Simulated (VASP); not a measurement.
The cell holds one ZrO₂ (fluorite) (111) slab, with vacuum along c, ions free to move until forces fall under 0.03 eV/Å, no reconstruction beyond this cell, dipole correction on. Ionisation potential and electron affinity count from the cell's own band edges, surface states included.

Given:

```
CELL_PARAMETERS angstrom
      3.60055     0.00000     0.00000
     -1.80028     3.11817     0.00000
      0.00000     0.00000    26.76508
ATOMIC_POSITIONS crystal
  O  0.33333 0.66667 0.30721
  O  0.00000 0.00000 0.41672
  O  0.66667 0.33333 0.36415
  O  0.66667 0.33333 0.52804
  O  0.33333 0.66667 0.47196
  O  0.33333 0.66667 0.63585
  O  0.00000 0.00000 0.58328
  O  0.66667 0.33333 0.69279
  Zr 0.00000 0.00000 0.33657
  Zr 0.66667 0.33333 0.44455
  Zr 0.33333 0.66667 0.55545
  Zr 0.00000 0.00000 0.66343
```

Level of theory: r2SCAN meta-GGA, VASP's PBE PAW potentials (set 64) (plane waves; VASP 6.6.1). Run with 450 eV cut-off, 6×6×1 Γ-centred mesh, Gaussian smearing of 0.050 eV, potentials O Zr_sv.

Slab and bulk use different k-meshes, so the surface energy is good to a few per cent at best.

Problem. Predict its surface energy, ionisation potential, electron affinity.

Solution. 
- surface energy = 1.04 J/m^2
- ionisation potential = 7.18 eV
- electron affinity = 3.09 eV

The cell is a thin slab with vacuum, built from ZrO2 (fluorite, the high-temperature cubic form, which is unstable at 0 K; the monoclinic form is the stable one): (111) face.
